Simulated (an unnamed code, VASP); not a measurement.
# C (amorphous carbon): VASP beside the unnamed code, part 2 of 2

One calculation is typed for both programs; each brings its own data sets. How far apart do they land? Of the first pair: The structure shown is the start of the unnamed-code relaxation below; VASP solves that cell, so the two are compared at the walk's first step.

VASP 6.6.1 and the unnamed code.

So far. Step 3 (VASP: single point, PBE, start cell, pair 1): The run ends at a pressure of -8.75 GPa, with forces up to 5.8 eV/Å.

### 6. VASP: single point, PBE, relaxed atoms in a fixed cell, pair 2

Level of this step: PBE; plane waves and PAW (C) (VASP).

The same cell, functional, mesh and smearing now go to VASP, with its own data sets.

INCAR

```
SYSTEM = C
PREC = Accurate
ENCUT = 520
EDIFF = 1E-06
NELM = 120
ISMEAR = 0
SIGMA = 0.05
LREAL = Auto
ALGO = Normal
GGA = PE
NBANDS = 429
LORBIT = 11
LWAVE = .FALSE.
LCHARG = .FALSE.
ISIF = 2
LASPH = .TRUE.
GGA_COMPAT = .FALSE.
EFERMI = MIDGAP
```

POSCAR

```
C
1.0
   12.3406000000      0.0000000000      0.0000000000
    0.0000000000     12.3406000000      0.0000000000
    0.0000000000      0.0000000000     12.3406000000
C
159
Direct
    0.2564300000      0.7685100000      0.6759100000
    0.7240100000      0.8839000000      0.0286100000
[... 2 atom lines left out ...]
    0.8948700000      0.0416100000      0.4661200000
[... 8 atom lines left out ...]
    0.2163800000      0.8388900000      0.3148100000
[... 1 atom line left out ...]
    0.0499700000      0.7393800000      0.6434000000
[... 2 atom lines left out ...]
    0.8732000000      0.7218300000      0.2613300000
    0.3793500000      0.6153200000      0.6069600000
[... 5 atom lines left out ...]
    0.7400100000      0.5865500000      0.2111700000
[... 2 atom lines left out ...]
    0.0993100000      0.8330200000      0.9354000000
[... 7 atom lines left out ...]
    0.4384100000      0.4892200000      0.3665200000
[... 8 atom lines left out ...]
    0.7128900000      0.8045200000      0.2173900000
[... 1 atom line left out ...]
    0.3031000000      0.7873200000      0.2919200000
[... 1 atom line left out ...]
    0.7103300000      0.7020000000      0.4058600000
[... 1 atom line left out ...]
    0.2985700000      0.5477200000      0.5708900000
[... 1 atom line left out ...]
    0.4605800000      0.6474200000      0.2722400000
[... 7 atom lines left out ...]
    0.7622200000      0.4749200000      0.2394900000
[... 3 atom lines left out ...]
    0.7862000000      0.4619000000      0.3684500000
[... 1 atom line left out ...]
    0.9885100000      0.5580600000      0.5644200000
    0.8464400000      0.6877100000      0.6452800000
[... 2 atom lines left out ...]
    0.9506900000      0.3316100000      0.3721600000
[... 3 atom lines left out ...]
    0.0976600000      0.3984300000      0.2593300000
[... 11 atom lines left out ...]
    0.0617600000      0.7992100000      0.0321700000
[... 5 atom lines left out ...]
    0.1886100000      0.5949900000      0.5892600000
    0.1665000000      0.7034400000      0.6386000000
[... 4 atom lines left out ...]
    0.1242600000      0.4882700000      0.4406500000
[... 1 atom line left out ...]
    0.0296400000      0.8523100000      0.6764800000
[... 2 atom lines left out ...]
    0.1328200000      0.4595500000      0.3457000000
[... 2 atom lines left out ...]
    0.0502300000      0.9477500000      0.3709500000
[... 2 atom lines left out ...]
    0.9022200000      0.4787900000      0.5334500000
    0.2428700000      0.0810000000      0.4092900000
[... 4 atom lines left out ...]
    0.9485900000      0.7439400000      0.1988000000
[... 6 atom lines left out ...]
    0.0156300000      0.7716600000      0.1173400000
[... 1 atom line left out ...]
    0.2258500000      0.9724500000      0.4607500000
    0.7913100000      0.7847500000      0.5917800000
[... 3 atom lines left out ...]
    0.0071400000      0.3372300000      0.2623700000
[... 3 atom lines left out ...]
    0.8840000000      0.4253500000      0.4200700000
[... 1 atom line left out ...]
    0.1012900000      0.5431700000      0.5367200000
[... 1 atom line left out ...]
    0.3399900000      0.9365500000      0.4840700000
[... 2 atom lines left out ...]
    0.4670600000      0.5967100000      0.3842600000
    0.1533400000      0.9086800000      0.3764400000
[... 2 atom lines left out ...]
    0.7576000000      0.6984500000      0.2845600000
[... 2 atom lines left out ...]
    0.7279000000      0.7965800000      0.4919100000
    0.9928900000      0.0355400000      0.3966100000
    0.2690100000      0.9311900000      0.5662800000
    0.9631900000      0.6603300000      0.6169900000
[... 1 atom line left out ...]
    0.3862900000      0.7267200000      0.2673300000
[... 4 atom lines left out ...]
    0.6846700000      0.9022300000      0.4705900000
```

KPOINTS

```
Automatic mesh
0
Gamma
1 1 1
0 0 0
```

Potentials, in the order of the species: C (PBE family, release 64).

Command:

```console
> export OMP_NUM_THREADS=4
> mpirun -np 1 vasp_gam
```

What it wrote:

```text
[... set-up lines as in an earlier step ...]
 entering main loop
       N       E                     dE             d eps       ncg     rms          rms(c)
DAV:   1     0.473527956129E+04    0.47353E+04   -0.35337E+05   866   0.142E+03
DAV:   2    -0.910500034704E+03   -0.56458E+04   -0.53530E+04  1095   0.329E+02
DAV:   3    -0.140109949530E+04   -0.49060E+03   -0.47726E+03  1028   0.979E+01
DAV:   4    -0.141816967800E+04   -0.17070E+02   -0.16909E+02  1068   0.195E+01
[...]
DAV:  20    -0.133438668440E+04    0.40288E-04   -0.42984E-05   908   0.993E-03    0.131E-02
DAV:  21    -0.133438667437E+04    0.10031E-04   -0.22617E-05   852   0.518E-03    0.445E-03
DAV:  22    -0.133438667343E+04    0.93878E-06   -0.30009E-06   676   0.285E-03
   1 F= -.13343867E+04 E0= -.13343750E+04  d E =-.233912E-01
```

OUTCAR, selected parts (step 6):

```text
  FREE ENERGIE OF THE ION-ELECTRON SYSTEM (eV)
  ---------------------------------------------------
  free  energy   TOTEN  =     -1334.3866734346 eV

  energy  without entropy=    -1334.3632822797  energy(sigma->0) =    -1334.37497786
```

The run ends at a pressure of -6.96 GPa, with forces up to 0.11 eV/Å.

### 7. Differences

Both answers:

```
              quantity  unnamed  VASP  difference
gap on the k mesh (eV)   0.104  0.104       0.000
```

Forces on 7 of the 159 atoms, those with the largest forces and the largest differences (eV/Å; atoms numbered as in POSCAR):

| atom | unnamed code x, y, z | VASP x, y, z |
| --- | --- | --- |
| C17 | -0.001, 0.002, 0.002 | 0.011, 0.002, -0.096 |
| C83 | 0.000, 0.001, 0.000 | -0.065, 0.041, 0.077 |
| C109 | 0.003, -0.002, 0.000 | 0.097, 0.024, 0.021 |
| C126 | -0.001, -0.004, -0.009 | -0.074, 0.002, -0.035 |
| C131 | 0.010, 0.009, 0.010 | -0.077, -0.027, 0.005 |
| C139 | -0.008, -0.002, -0.003 | 0.083, -0.022, -0.033 |
| C151 | 0.004, 0.004, 0.010 | -0.023, -0.016, 0.100 |

The forces differ by 20 meV/Å r.m.s., where the r.m.s. force is 0.004 eV/Å in the unnamed code and 0.020 eV/Å in VASP: the atoms lie near their places of rest in the unnamed code, so a percentage would say little (all taken over all components). A gap on the mesh is an upper bound, since the band edges may lie between its points.

### 8. Outcome

- r.m.s. force difference (single point, PBE, start cell, pair 1): 3.5 % of the r.m.s. force
- r.m.s. force difference (single point, PBE, relaxed atoms in a fixed cell, pair 2): 20 meV/Å

The r.m.s. force difference is 20 meV/Å (single point, PBE, relaxed atoms in a fixed cell, pair 2), beyond the 12 meV/Å picked in this series as the mark of a large difference. What causes the difference of the single point, PBE, start cell, pair 1 pair stays open here. What causes the difference of the single point, PBE, relaxed atoms in a fixed cell, pair 2 pair stays open here. How closely two codes agree says nothing of how well the functional describes the real material.

[Lines on the potential files, build, host, timing and source positions are cut from VASP's logs without a mark.]

[Logs are printed without paths, hosts, clocks, repeated set-up lines and the standing remarks that a program may print on its own settings, such as how far it seeks lower states.]

[Hosts, paths, dates, database ids (printed as entryN), source tags and the programs' standing remarks are cut or masked in the printed files.]

[VASP runs that did not converge can be left out without a line of their own.]
